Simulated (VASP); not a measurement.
All values below come from PBEsol GGA, VASP's PBE PAW potentials (set 64) (plane waves; VASP 6.6.1).

VASP ran on this input.

**INCAR**
```
ALGO  =  Normal
EDIFF  =  1E-6
EDIFFG  =  -0.02
ENCUT  =  500
GGA  =  PS
IBRION  =  2
ISIF  =  3
ISMEAR  =  1
LASPH  =  .True.
LCHARG  =  .False.
LMAXMIX  =  4
LREAL  =  .False.
LWAVE  =  .False.
NELM  =  100
NSW  =  40
PREC  =  Accurate
PSTRESS  =  300
SIGMA  =  0.1
SYSTEM  =  Te
```

### POSCAR
```
Te
1
    1.5466101293    -2.6782991120    -0.0003337882
    1.5466101293     2.6782991120     0.0003337882
   -0.0000000000     0.0007600017     7.5087864830
Te
3
Direct
  0.9999999754   0.3328399103   0.6666667722
  0.6671601143   0.6671601143   0.0000000000
  0.3328399103   0.9999999754   0.3333332278
```

File KPOINTS:
```
Automatic mesh
0
Gamma
11 11 4
0 0 0
```

POTCAR, in this order: Te (PBE.64 set). Program: vasp_std.

Unless said otherwise, spin-orbit coupling is left out, though it shifts the bands of the heavy elements here.

What does the run give for the energy per atom (σ→0), volume per atom, band gap (on the k-mesh)?

```yaml
energy per atom (σ→0): -2.764 eV/atom
band gap (on the k-mesh): none (metal, semimetal or under 0.01 eV)
volume_per_atom: 20.71 Å^3/atom
```

File OSZICAR:
```
...
   6 F= 0.33412285E+01 E0= 0.33410359E+01  d E =-.951564E-03
       N       E                     dE             d eps       ncg     rms          rms(c)
DAV:   1    -0.829059690032E+01   -0.17153E-01   -0.33374E-03  4099   0.333E-01    0.897E-02
DAV:   2    -0.829054129880E+01    0.55602E-04   -0.13097E-04  3883   0.746E-02    0.352E-02
DAV:   3    -0.829051913346E+01    0.22165E-04   -0.13668E-05  4168   0.227E-02    0.143E-02
DAV:   4    -0.829050818202E+01    0.10951E-04   -0.15683E-05  3808   0.217E-02    0.234E-02
DAV:   5    -0.829050813541E+01    0.46615E-07   -0.58910E-07  2014   0.533E-03
   7 F= 0.33410351E+01 E0= 0.33407754E+01  d E =-.193418E-03
```

The cell derives from trigonal Te, but its chains are gone: the atoms sit almost on an fcc lattice, a hypothetical phase at this pressure that wasn't compared with others. This run relaxes it under an external pressure of 30 GPa. Symmetry was kept, so distortions that lower it aren't found.
